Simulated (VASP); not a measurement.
An input for the unnamed code (written as the equivalent of a VASP run, and not itself run):

Unnamed-code input:
```yaml
crystal:
  lattice:
    - [5.5575297, -0.0566176, -0.0188340]
    - [0.8643496, 5.7614271, 0.0058972]
    - [1.6051840, 2.4005613, 7.9369190]
  atoms:
    - { symbol: I, position: [0.1813383, 0.0008559, 0.1847234] }
    - { symbol: I, position: [0.8186617, 0.9991441, 0.8152766] }
    - { symbol: Cl, position: [0.8707758, 0.7144376, 0.1366921] }
    - { symbol: Cl, position: [0.1292242, 0.2855624, 0.8633079] }
    - { symbol: Cl, position: [0.2114055, 0.7334381, 0.4576386] }
    - { symbol: Cl, position: [0.7885945, 0.2665619, 0.5423614] }
    - { symbol: Cl, position: [0.5455558, 0.7311484, 0.7955023] }
    - { symbol: Cl, position: [0.4544442, 0.2688516, 0.2044977] }
kpoints:
  mp_grid: { grid: [4, 4, 3] }
hamiltonian:
  xc: r2scan
  pseudopotentials: { kind: paw }
scf:
  occupations: { method: gaussian, width: 0.05 }
  max_iter: 100
relax:
  max_steps: 60
  f_tol: 0.02
  cell: {}
output: { forces: true, stress: true, eigenvalues: true }
```

**Question.** Write the VASP files for the same calculation (r2SCAN).

**Answer.** One answer among several that fit: 
KPOINTS:
```
Automatic mesh
0
Gamma
4 4 3
0 0 0
```

### INCAR
```
PREC = Accurate
EDIFFG = -0.02   # ionic stop
SIGMA = 0.05   # width (eV)
LREAL = .False.
ISMEAR = 0
LASPH = .True.
LCHARG = .False.
METAGGA = R2SCAN
EDIFF = 1E-6
NSW = 60   # most ionic steps
ENCUT = 400   # plane-wave cut-off (eV)
LMIXTAU = .True.
SYSTEM = ICl3
LMAXMIX = 4
LWAVE = .False.
ALGO = Normal   # blocked Davidson
ISIF = 3   # ions, shape and volume
IBRION = 2   # conjugate gradients
NELM = 100
```

File POSCAR:
```
ICl3
1
    5.5575297045    -0.0566176384    -0.0188340481
    0.8643495983     5.7614271143     0.0058972330
    1.6051839728     2.4005613210     7.9369190167
I Cl
2 6
Direct
  0.1813383022   0.0008559314   0.1847233718
  0.8186616978   0.9991440686   0.8152766282
  0.8707758307   0.7144375529   0.1366920800
  0.1292241693   0.2855624471   0.8633079200
  0.2114054737   0.7334381279   0.4576386212
  0.7885945263   0.2665618721   0.5423613788
  0.5455558347   0.7311483959   0.7955022683
  0.4544441653   0.2688516041   0.2044977317
```

POTCAR, in this order: I Cl (PBE.64 set). Program: vasp_std.

Limits of the translation: each code has its own PAW files, so the cut-off isn't converted (ENCUT is set for VASP's; basis.ecutwfc is left out, and the unnamed code then takes the one that its files recommend); the unnamed code stops its SCF on the density residual and VASP on the energy change (EDIFF).

The structure comes from a measured ICl3 entry of the Crystallography Open Database, whose conditions weren't checked. It was relaxed first. The start is the result of an earlier pass.
